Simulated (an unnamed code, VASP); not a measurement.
# Cross-check of B49H50CN50 (BN(111) slab, H on both faces) between VASP and the unnamed code, part 2 of 2

One calculation is typed for both programs; each brings its own data sets. How far apart do they land? Of the first pair: The structure shown is the start of the unnamed-code relaxation below; VASP solves that cell, so the two are compared at the walk's first step.

VASP 6.6.1 and the unnamed code.

So far: The starting structure; the unnamed code: relaxation, LDA.

### 3. VASP: single point, LDA, start cell, pair 1

Level of this step: LDA; plane waves and PAW (C, N, B, H) (VASP).

The same cell, functional (in two slightly different forms), mesh and smearing now go to VASP, with its own data sets.

Lines of VASP's logs that name or quote its potential files are left out.

INCAR reads:

```
SYSTEM = B49H50CN50
PREC = Accurate
ENCUT = 520
EDIFF = 1E-06
NELM = 120
ISMEAR = -1
SIGMA = 0.025
LREAL = Auto
ALGO = Normal
GGA = PW92
NBANDS = 330
LORBIT = 11
LWAVE = .FALSE.
LCHARG = .FALSE.
ISIF = 2
LASPH = .TRUE.
GGA_COMPAT = .FALSE.
```

POSCAR reads:

```
B49H50CN50
1.0
   12.7844900000      0.0000000000      0.0000000000
    6.3922500000     11.0716900000      0.0000000000
    0.0000000000      0.0000000000     16.8196200000
C N B H
1 50 49 50
Direct
    0.1331885345      0.1337013591      0.4503728384
    0.9998670730      0.0003612818      0.4186004202
    0.1332008725      0.1336923270      0.5390074211
    0.9998727001      0.2003578496      0.4186182565
    0.1331941616      0.3336979269      0.5390312028
    0.9998581672      0.4003634495      0.4186301474
[... 4 atom lines left out ...]
    0.1332110428      0.9336876303      0.5390014757
    0.1998619312      0.0003703138      0.4186123111
    0.3331965129      0.1337013591      0.5390074211
    0.1998519144      0.2003668817      0.4186301474
[... 1 atom line left out ...]
    0.1998497195      0.4003634495      0.4186301474
[... 3 atom lines left out ...]
    0.1998687956      0.8003565851      0.4186004202
    0.3331988613      0.9336966624      0.5390014757
    0.3998620877      0.0003703138      0.4186123111
[... 1 atom line left out ...]
    0.3998598928      0.2003668817      0.4186123111
[... 5 atom lines left out ...]
    0.3998611301      0.8003565851      0.4186004202
[... 12 atom lines left out ...]
    0.9332014983      0.1336923270      0.5390014757
    0.7998725437      0.2003578496      0.4186123111
    0.9331947874      0.3336979269      0.5390193120
    0.7998658327      0.4003634495      0.4186182565
[... 5 atom lines left out ...]
    0.0665420087      0.0670177724      0.5715586916
    0.1331941616      0.3336979269      0.4503906747
    0.0665151378      0.2670324043      0.5715824733
[... 4 atom lines left out ...]
    0.1332110428      0.9336876303      0.4503490566
[... 1 atom line left out ...]
    0.3331886910      0.1337013591      0.4503728384
    0.2665298271      0.0670268044      0.5715586916
[... 1 atom line left out ...]
    0.2665387602      0.2670324043      0.5715705825
[... 4 atom lines left out ...]
    0.3331988613      0.9336966624      0.4503609475
    0.2665399974      0.8670221077      0.5715527461
[... 20 atom lines left out ...]
    0.9332093203      0.1336923270      0.4503609475
[... 1 atom line left out ...]
    0.9332026093      0.3336979269      0.4503787838
    0.8665281015      0.2670233722      0.5715705825
[... 6 atom lines left out ...]
    0.9998782010      0.0003703138      0.3570473055
    0.0665432188      0.0669997083      0.6432725591
    0.9998702800      0.2003939778      0.3570710872
    0.0665163479      0.2670143402      0.6432903954
    0.9998581672      0.4003634495      0.3570829781
[... 5 atom lines left out ...]
    0.1998528992      0.0003883779      0.3570591963
    0.2665376491      0.0670268044      0.6432725591
    0.1998260283      0.2004030098      0.3570710872
[... 1 atom line left out ...]
    0.1998262535      0.4003634495      0.3570710872
[... 5 atom lines left out ...]
    0.3998407176      0.0003974100      0.3570473055
[... 1 atom line left out ...]
    0.3998261847      0.2004030098      0.3570591963
[... 19 atom lines left out ...]
    0.7998881876      0.2003578496      0.3570473055
[... 1 atom line left out ...]
    0.7998950248      0.4003363533      0.3570710872
[... 4 atom lines left out ...]
    0.8665236127      0.8670401718      0.6432606682
```

KPOINTS reads:

```
Automatic mesh
0
Gamma
1 1 1
0 0 0
```

Potentials, in the order of the species: C, N, B and H (LDA family, release 64).

The run is started by

```console
$ export OMP_NUM_THREADS=4
$ mpirun -np 1 vasp_gam
```

Numbers of over 12 decimals in the logs are rounded to 6 here.

What it wrote:

```text
[banner, memory and clock lines left out]
running    1 mpi-ranks, on    1 nodes
[...]
Offloading initialized ...    1 GPUs detected
[...]
|                                                                             |
|               ----> ADVICE to this user running VASP <----                  |
|                                                                             |
|     You enforced a specific xc type in the INCAR file but a different       |
|     [... a line on the potential file left out ...]
|     I HOPE YOU KNOW WHAT YOU ARE DOING!                                     |
|                                                                             |

 LDA part: xc-table for (Slater(with rela. corr.)+PW92), standard interpolation
 POSCAR, INCAR and KPOINTS ok, starting setup
[...]
entering main loop
       N       E                     dE             d eps       ncg     rms          rms(c)
DAV:   1     0.464754618715E+04    0.46475E+04   -0.21762E+05   676   0.121E+03
DAV:   2    -0.533481370365E+03   -0.51810E+04   -0.48855E+04   928   0.308E+02
DAV:   3    -0.119897750740E+04   -0.66550E+03   -0.66039E+03   840   0.122E+02
DAV:   4    -0.122179780311E+04   -0.22820E+02   -0.22751E+02   848   0.237E+01
[...]
DAV:  25    -0.112412371083E+04   -0.94612E-05   -0.39597E-07   536   0.798E-04    0.578E-04
DAV:  26    -0.112412371384E+04   -0.30113E-05   -0.21784E-07   536   0.643E-04    0.412E-04
DAV:  27    -0.112412371427E+04   -0.42710E-06   -0.86008E-08   552   0.486E-04
   1 F= -.11241237E+04 E0= -.11241064E+04  d E =-.346574E-01
```

From OUTCAR (step 3):

```text
  FREE ENERGIE OF THE ION-ELECTRON SYSTEM (eV)
  ---------------------------------------------------
  free  energy   TOTEN  =     -1124.1237142720 eV

  energy  without entropy=    -1124.0890569129  energy(sigma->0) =    -1124.10638559
```

### 4. Differences

Known differences besides the potentials themselves: the two LDA forms differ slightly; the cutoff is 420 eV in the unnamed code and 520 eV in VASP (PREC = Accurate, projectors in real space); VASP's log shows a relativistic correction to its local exchange, the unnamed code's none. Total energies have different zeros and are not compared.

Forces on 9 of the 150 atoms, those with the largest forces and the largest differences (eV/Å; atoms numbered as in POSCAR):

```
atom         unnamed x, y, z            VASP x, y, z
  N3   -0.001, 0.003, -2.255   -0.002, 0.001, -2.202
  N4    1.687, -0.971, 0.765    1.673, -0.963, 0.782
 N12     0.002, 1.947, 0.764     0.000, 1.930, 0.776
 N14   -1.686, -0.974, 0.758   -1.672, -0.965, 0.774
 B52   -0.866, -0.500, 0.000   -0.863, -0.498, 0.020
 B54    0.002, 0.997, -0.001     0.003, 0.992, 0.016
 B62    0.866, -0.499, 0.001    0.862, -0.497, 0.021
H141  -0.001, -0.002, -0.017  -0.001, -0.002, -0.071
H145   -0.008, 0.027, -0.068   -0.009, 0.028, -0.122
```

The forces differ by 15 meV/Å r.m.s., which is 5.5 % of the r.m.s. force of 0.266 eV/Å (both taken over all components). Where the cell holds vacuum, a pressure given here is an average over it and none of the material.

### 5. The unnamed code: relaxation, LDA

This run makes the geometry at which the two programs are then compared.

The structure compared here is the end of the unnamed-code relaxation.

This is the run of step 2 again, met here at its other cell.

### 6. VASP: single point, LDA, relaxed atoms in a fixed cell, pair 2

The same cell, functional (in two slightly different forms), mesh and smearing now go to VASP, with its own data sets.

INCAR is that of step 3.

POSCAR reads:

```
B49H50CN50
1.0
   12.7844900000      0.0000000000      0.0000000000
    6.3922500000     11.0716900000      0.0000000000
    0.0000000000      0.0000000000     16.8196200000
C N B H
1 50 49 50
Direct
    0.1332000000      0.1337000000      0.4524900000
    0.9998800000      0.0003800000      0.4188900000
    0.1332000000      0.1336900000      0.5366800000
    0.0062900000      0.1971500000      0.4210500000
    0.1329800000      0.3338100000      0.5394900000
    0.9998800000      0.4003300000      0.4188900000
[... 4 atom lines left out ...]
    0.1329700000      0.9338100000      0.5394900000
    0.1966500000      0.0067900000      0.4210500000
    0.3333100000      0.1334700000      0.5394900000
    0.1966500000      0.1971500000      0.4210500000
[... 1 atom line left out ...]
    0.1996400000      0.3988400000      0.4183700000
[... 3 atom lines left out ...]
    0.1996400000      0.8021100000      0.4183700000
    0.3333100000      0.9338100000      0.5394900000
    0.3998400000      0.0003800000      0.4188900000
[... 1 atom line left out ...]
    0.3983400000      0.2001300000      0.4183700000
[... 5 atom lines left out ...]
    0.3983400000      0.8021100000      0.4183700000
[... 12 atom lines left out ...]
    0.9333100000      0.1334700000      0.5394900000
    0.8016200000      0.2001300000      0.4183700000
    0.9333100000      0.3338100000      0.5394900000
    0.8016200000      0.3988400000      0.4183700000
[... 5 atom lines left out ...]
    0.0655100000      0.0660000000      0.5714100000
    0.1315500000      0.3351300000      0.4512600000
    0.0655100000      0.2690700000      0.5714200000
[... 4 atom lines left out ...]
    0.1315500000      0.9339100000      0.4512600000
[... 1 atom line left out ...]
    0.3346300000      0.1320400000      0.4512600000
    0.2685800000      0.0660000000      0.5714200000
[... 1 atom line left out ...]
    0.2669300000      0.2674300000      0.5719700000
[... 4 atom lines left out ...]
    0.3346300000      0.9339100000      0.4512600000
    0.2669300000      0.8662300000      0.5719700000
[... 20 atom lines left out ...]
    0.9334200000      0.1320500000      0.4512600000
[... 1 atom line left out ...]
    0.9334200000      0.3351300000      0.4512600000
    0.8657300000      0.2674300000      0.5719700000
[... 6 atom lines left out ...]
    0.0001700000      0.0006700000      0.3572200000
    0.0690700000      0.0695600000      0.6427300000
    0.0121800000      0.1942100000      0.3591100000
    0.0690700000      0.2619500000      0.6427300000
    0.0001700000      0.3997600000      0.3572200000
[... 5 atom lines left out ...]
    0.1937100000      0.0126700000      0.3591100000
    0.2614600000      0.0695600000      0.6427300000
    0.1937100000      0.1942100000      0.3591100000
[... 1 atom line left out ...]
    0.1991500000      0.3987200000      0.3567600000
[... 5 atom lines left out ...]
    0.3992600000      0.0006700000      0.3572200000
[... 1 atom line left out ...]
    0.3982200000      0.1996500000      0.3567600000
[... 19 atom lines left out ...]
    0.8022200000      0.1996500000      0.3567600000
[... 1 atom line left out ...]
    0.8022200000      0.3987200000      0.3567600000
[... 4 atom lines left out ...]
    0.8663000000      0.8668000000      0.6432200000
```

KPOINTS is that of step 3.

What it wrote:

```text
[banner, memory and clock lines left out]
running    1 mpi-ranks, on    1 nodes
[...]
Offloading initialized ...    1 GPUs detected
[...]
[... a notice as in an earlier step ...]

 LDA part: xc-table for (Slater(with rela. corr.)+PW92), standard interpolation
 POSCAR, INCAR and KPOINTS ok, starting setup
[...]
entering main loop
       N       E                     dE             d eps       ncg     rms          rms(c)
DAV:   1     0.464867179793E+04    0.46487E+04   -0.21763E+05   676   0.121E+03
DAV:   2    -0.535890546541E+03   -0.51846E+04   -0.48883E+04   936   0.308E+02
DAV:   3    -0.119930076237E+04   -0.66341E+03   -0.65834E+03   848   0.122E+02
DAV:   4    -0.122162179207E+04   -0.22321E+02   -0.22255E+02   848   0.234E+01
[...]
DAV:  25    -0.112463107733E+04   -0.92883E-05   -0.33023E-07   536   0.549E-04    0.437E-04
DAV:  26    -0.112463107976E+04   -0.24275E-05   -0.12880E-07   544   0.473E-04    0.279E-04
DAV:  27    -0.112463108022E+04   -0.45859E-06   -0.73838E-08   544   0.246E-04
   1 F= -.11246311E+04 E0= -.11246138E+04  d E =-.346574E-01
```

OUTCAR, selected parts (step 6):

```text
  FREE ENERGIE OF THE ION-ELECTRON SYSTEM (eV)
  ---------------------------------------------------
  free  energy   TOTEN  =     -1124.6310802204 eV

  energy  without entropy=    -1124.5964228614  energy(sigma->0) =    -1124.61375154
```

### 7. Side by side

The largest component of a force difference here is 81 meV/Å. Where the cell holds vacuum, a pressure given here is an average over it and none of the material.

### 8. Summary of results

```json
{
 "r.m.s. force difference (single point, LDA, start cell, pair 1)": "5.5 % of the r.m.s. force",
 "r.m.s. force difference (single point, LDA, relaxed atoms in a fixed cell, pair 2)": "16 meV/Å"
}
```

What this shows: The r.m.s. force difference is 5.5 % of the r.m.s. force (single point, LDA, start cell, pair 1), beyond the 3 % picked in this series as the mark of a large difference. What causes the difference of the single point, LDA, start cell, pair 1 pair stays open here. What causes the difference of the single point, LDA, relaxed atoms in a fixed cell, pair 2 pair stays open here. Such differences can come from data sets, numerical settings and the points named under the comparisons, not from the functional's error against experiment.

[Lines on the potential files, build, host, timing and source positions are cut from VASP's logs without a mark.]

[Logs are printed without paths, hosts, clocks, repeated set-up lines and the standing remarks that a program may print on its own settings, such as how far it seeks lower states.]

[Hosts, paths, dates, database ids (printed as entryN), source tags and the programs' standing remarks are cut or masked in the printed files.]

[VASP runs that did not converge can be left out without a line of their own.]
